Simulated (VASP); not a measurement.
Given:

```
Mg2Sn
1.0
    0.00000     3.38000     3.38000
    3.38000     0.00000     3.38000
    3.38000     3.38000     0.00000
Mg Sn
2 1
Direct
  0.25000   0.25000   0.25000
  0.75000   0.75000   0.75000
  0.00000   0.00000   0.00000
```

Calculation: PBE GGA, VASP's PBE PAW potentials (set 64) (plane waves; VASP). Run with 400 eV cut-off, 6×6×6 Γ-centred mesh, Gaussian smearing of 0.50 eV, potentials Mg Sn_d.

**Question.** Give the stress tensor in GPa (positive for a compressed cell).

**Answer.** 
```
1.04  0.00  0.00
0.00  1.04  0.00
0.00  0.00  1.04
```
The pressure is its mean diagonal, 1.04 GPa.

The compound is Mg2Sn in the antifluorite structure. The cell was not relaxed at this level. The run is one of a series of settings (SIGMA = 0.5 against the base run), some of them coarse on purpose.
